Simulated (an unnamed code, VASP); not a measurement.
# Ta26Co (S11(332) boundary in bcc Ta with Co (substitutional)) in two plane-wave programs, part 3 of 3

Aim: how closely do two programs agree when they are given the same cell, functional and k mesh? Of the first pair: The structure shown is the start of the unnamed-code relaxation below; VASP solves that cell, so the two are compared at the walk's first step.

VASP 6.6.1 and the unnamed code.

So far. Step 5 (unnamed code: relaxation, PBE): This is the run of step 2 again, met here at its other cell.

### Step 6. VASP: single point, PBE, relaxed atoms in a fixed cell, pair 2

Level of this step: PBE, zero-moment start; plane waves and PAW (Ta_pv, Co) (VASP).

The same cell, functional, mesh and smearing now go to VASP, with its own data sets.

Contents of INCAR:

```
SYSTEM = Ta26Co
PREC = Accurate
ENCUT = 520
EDIFF = 1E-06
NELM = 200
ISMEAR = -1
SIGMA = 0.1
LREAL = .FALSE.
ALGO = Normal
GGA = PE
NBANDS = 171
ISPIN = 2
MAGMOM = -0 -0 0 -0 0 0 -0 0 0 0 0 -0 -0 -0 0 0 0 0 -0 -0 -0 -0 0 -0 -0 -0 -0
LASPH = .TRUE.
LMAXMIX = 4
LORBIT = 11
LWAVE = .FALSE.
LCHARG = .FALSE.
ISIF = 2
GGA_COMPAT = .FALSE.
```

Contents of POSCAR:

```
Ta26Co
1.0
    4.6705251426      0.0000000000      0.0000000000
    0.0000000000      5.4766761838      0.0000000000
    0.0000000000      0.0000000000     30.0109202606
Ta Co
26 1
Direct
    0.0000000000      0.2727272727      0.1666060206
    0.5000000000      0.0000000000      0.1900677523
    0.0000000000      0.7272727272      0.2135294839
    0.5000000000      0.4545454545      0.2369912156
    0.0000000000      0.1818181818      0.2604529472
    0.5000000000      0.9140329386      0.2836242367
    0.0000000000      0.6355749273      0.3058579553
    0.5000000000      0.3603766174      0.3333077435
    0.0000000000      0.0832804562      0.3537495708
    0.5000000000      0.8150748596      0.3800698567
    0.0000000000      0.5393736762      0.3941069053
    0.5000000000      0.2531446704      0.4332495822
    0.0000000000      0.4970507358      0.4793235436
    0.5000000000      0.7861389590      0.4829033092
    0.0000000000      0.0411811513      0.5167809503
    0.5000000000      0.3235059403      0.5363127613
    0.0000000000      0.6001619306      0.5650002471
    0.5000000000      0.8742404022      0.5852225971
    0.0000000000      0.1420929908      0.6101242959
    0.5000000000      0.4150830662      0.6333021971
    0.0000000000      0.6865837836      0.6575356923
    0.5000000000      0.9614839924      0.6788889116
    0.0000000000      0.2249750597      0.7084359340
    0.5000000000      0.5194806455      0.7266368050
    0.0000000000      0.7624868189      0.7491762524
    0.5000000000      0.0455837450      0.7652950214
    0.0000000000      0.9786365216      0.4346629510
```

Contents of KPOINTS:

```
Automatic mesh
0
Gamma
5 5 1
0 0 0
```

The projector-augmented-wave data sets are Ta_pv and Co (PBE family, release 64).

Command:

```
export OMP_NUM_THREADS=3
mpirun -np 1 vasp_std
```

The program printed:

```text
[banner, memory and clock lines left out]
running    1 mpi-ranks, on    1 nodes
[...]
Offloading initialized ...    1 GPUs detected
[...]
[... a notice as in an earlier step ...]

 LDA part: xc-table for (Slater+PW92), standard interpolation
 POSCAR, INCAR and KPOINTS ok, starting setup
[...]
entering main loop
       N       E                     dE             d eps       ncg     rms          rms(c)
DAV:   1     0.313575413984E+04    0.31358E+04   -0.16525E+05  6612   0.168E+03
DAV:   2    -0.119801556700E+03   -0.32556E+04   -0.31749E+04  6636   0.500E+02
DAV:   3    -0.316039944977E+03   -0.19624E+03   -0.18500E+03  8093   0.105E+02
DAV:   4    -0.328130818481E+03   -0.12091E+02   -0.11513E+02  8104   0.211E+01
[...]
DAV:  43    -0.304493336558E+03   -0.12096E-04   -0.30777E-06  4464   0.146E-03    0.401E-03
DAV:  44    -0.304493338322E+03   -0.17637E-05   -0.61261E-07  4152   0.149E-03    0.262E-03
DAV:  45    -0.304493338669E+03   -0.34712E-06   -0.27199E-07  3888   0.123E-03
   1 F= -.30449334E+03 E0= -.30393546E+03  d E =-.111576E+01  mag=    -0.0008
```

From OUTCAR (step 6):

```text
  Total       -5.3925284     -6.5077211     -4.5495517      0.0000000      0.3132012      0.0000000
  in kB      -11.2548817    -13.5824284     -9.4954838      0.0000000      0.6536900      0.0000000
  external PRESSURE =     -11.4442646 kB  Pullay stress =       0.0000000 kB

 POSITION                                       TOTAL-FORCE (eV/Angst)
 -----------------------------------------------------------------------------------
      0.00000      1.49364      5.00000         0.000000     -0.249544      1.895551
      2.33526      0.00000      5.70411         0.000000     -0.064618      0.344273
      0.00000      3.98304      6.40822         0.000000      0.548521     -0.449868
      2.33526      2.48940      7.11232         0.000000     -0.406307     -1.038300
      0.00000      0.99576      7.81643         0.000000      0.172309     -0.770333
      2.33526      5.00586      8.51182         0.000000      0.000058      0.000931
      0.00000      3.48084      9.17908         0.000000      0.002116     -0.001046
      2.33526      1.97367     10.00287         0.000000     -0.001259      0.004711
      0.00000      0.45610     10.61635         0.000000     -0.002455      0.005870
      2.33526      4.46390     11.40625         0.000000      0.004697      0.001490
      0.00000      2.95397     11.82751         0.000000      0.003816     -0.031488
      2.33526      1.38639     13.00222         0.000000      0.002085      0.000473
      0.00000      2.72219     14.38494         0.000000     -0.006285      0.018008
      2.33526      4.30543     14.49237         0.000000      0.004283      0.006633
[...]
-----------------------------------------------------------------------------------
    total drift:                                0.000000      0.000431     -0.000037

  FREE ENERGIE OF THE ION-ELECTRON SYSTEM (eV)
  ---------------------------------------------------
  free  energy   TOTEN  =      -304.4933386691 eV

  energy  without entropy=     -303.3775818194  energy(sigma->0) =     -303.93546024

 magnetization (x)
# of ion       s       p       d       tot
------------------------------------------
    1       -0.000  -0.000  -0.000  -0.000
    2       -0.000  -0.000  -0.000  -0.000
    3        0.000   0.000   0.000   0.000
    4        0.000   0.000   0.000   0.000
    5        0.000  -0.000   0.000   0.000
    6       -0.000  -0.000   0.000   0.000
    7       -0.000  -0.000  -0.000  -0.000
    8       -0.000  -0.000  -0.000  -0.000
    9       -0.000  -0.000  -0.000  -0.000
   10       -0.000  -0.000  -0.000  -0.000
   11       -0.000  -0.000  -0.000  -0.000
   12       -0.000  -0.000  -0.000  -0.000
   13       -0.000  -0.000  -0.000  -0.000
[...]
--------------------------------------------------
tot         -0.000  -0.000  -0.000  -0.000

[... 2 parts as in an earlier step ...]
```

### Step 7. Comparison

What differs besides the data sets and the points named for the pairs above, as far as they apply: the data sets hold 355 valence electrons in the unnamed code (on its PAW soft_1 files) and 295 in VASP. Total energies have different zeros and are not compared.

Forces on 9 of the 27 atoms, those with the largest forces and the largest differences (eV/Å; atoms numbered as in POSCAR):

| atom | unnamed code x, y, z | VASP x, y, z |
| --- | --- | --- |
| Ta1 | 0.000, -0.250, 1.895 | 0.000, -0.250, 1.896 |
| Ta2 | 0.000, -0.069, 0.346 | 0.000, -0.065, 0.344 |
| Ta3 | 0.000, 0.552, -0.445 | 0.000, 0.549, -0.450 |
| Ta4 | 0.000, -0.404, -1.036 | 0.000, -0.406, -1.038 |
| Ta5 | 0.000, 0.172, -0.764 | 0.000, 0.172, -0.770 |
| Ta11 | 0.000, -0.001, -0.016 | 0.000, 0.004, -0.031 |
| Ta13 | 0.000, -0.005, 0.010 | 0.000, -0.006, 0.018 |
| Ta17 | 0.000, -0.004, -0.002 | 0.000, -0.003, 0.007 |
| Ta26 | 0.000, -0.003, -0.004 | 0.000, 0.000, 0.007 |

The forces differ by 3.5 meV/Å r.m.s., which is 1.3 % of the r.m.s. force of 0.276 eV/Å (both taken over all components).

### Step 8. Outcome

| Item | Value |
| --- | --- |
| r.m.s. force difference (single point, PBE, start cell, pair 1) | 1.5 % of the r.m.s. force |
| r.m.s. force difference (single point, PBE, relaxed atoms in a fixed cell, pair 2) | 1.3 % of the r.m.s. force |

The r.m.s. force difference is 1.5 % of the r.m.s. force (single point, PBE, start cell, pair 1), within the 3 % picked in this series as the mark of a large difference. The data sets hold unlike numbers of valence electrons (355 in the unnamed code and 295 in VASP), so part of the differences may come from the potentials. How closely two codes agree says nothing of how well the functional describes the real material.

[Lines on the potential files, build, host, timing and source positions are cut from VASP's logs without a mark.]

[Logs are printed without paths, hosts, clocks, repeated set-up lines and the standing remarks that a program may print on its own settings, such as how far it seeks lower states.]

[Hosts, paths, dates, database ids (printed as entryN), source tags and the programs' standing remarks are cut or masked in the printed files.]

[VASP runs that did not converge can be left out without a line of their own.]
